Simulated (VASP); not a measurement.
These are PBEsol GGA, VASP's PBE PAW potentials (set 64) (plane waves; VASP) values and carry that method's errors. Each cell was relaxed at this level.

Question: Which of these has an unstable (imaginary) mode at Γ?
A. WO3, Pm-3m (221)
B. TcN, F-43m (216)
C. Mg2ZnP2, P3m1 (156)
D. MgB2, P6/mmm (191)

Answer: A, WO3, Pm-3m (221). Its optical Γ-point modes are 250i (×3), 230 (×3), 583 (×3) cm⁻¹.
